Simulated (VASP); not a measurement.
Consider the following.

```
CELL_PARAMETERS angstrom
      4.73722     0.00000     0.00000
      0.00000     6.69944     0.00000
      0.00000     0.00000    24.74672
ATOMIC_POSITIONS crystal
  Rb 0.00000 0.00000 0.35643
  Rb 0.50000 0.50000 0.45214
  Rb 0.00000 0.00000 0.54786
  Rb 0.50000 0.50000 0.64357
  Cl 0.50000 0.00000 0.45214
  Cl 0.00000 0.50000 0.35643
  Cl 0.50000 0.00000 0.64357
  Cl 0.00000 0.50000 0.54786
```

All values below come from PBE GGA, VASP's PBE PAW potentials (set 64) (plane waves; VASP). Numerical set-up: PREC = Normal, EDIFF = 1E-5, 400 eV cut-off, 4×3×1 Γ-centred mesh, Gaussian smearing of 0.050 eV, potentials Rb_sv Cl.

### Question
The ions are relaxed. Give the cell that the relaxation ends in.

### Answer

```
CELL_PARAMETERS angstrom
      4.73722     0.00000     0.00000
      0.00000     6.69944     0.00000
      0.00000     0.00000    24.74672
ATOMIC_POSITIONS crystal
  Rb 0.00000 0.00000 0.36018
  Rb 0.50000 0.50000 0.44833
  Rb 0.00000 0.00000 0.55167
  Rb 0.50000 0.50000 0.63982
  Cl 0.50000 0.00000 0.44884
  Cl 0.00000 0.50000 0.35908
  Cl 0.50000 0.00000 0.64092
  Cl 0.00000 0.50000 0.55116
```

### Question
How much energy does the relaxation gain?

### Answer
The energy (σ→0) changes by -6.7 meV/atom, in 8 ionic steps.

```tsv
step	E(σ→0) (eV)	max force (eV/Å)	pressure (GPa)	volume (Å³)
1	-25.7855	0.187	-0.24	785.38
2	-25.7946	0.166	-0.23	785.38
3	-25.8168	0.115	-0.21	785.38
4	-25.8372	0.045	-0.13	785.38
5	-25.8374	0.042	-0.12	785.38
6	-25.8383	0.032	-0.12	785.38
7	-25.8388	0.035	-0.10	785.38
8	-25.8390	0.028	-0.11	785.38
```

The cell is a thin slab with vacuum, built from RbCl (rock salt): (110) face.
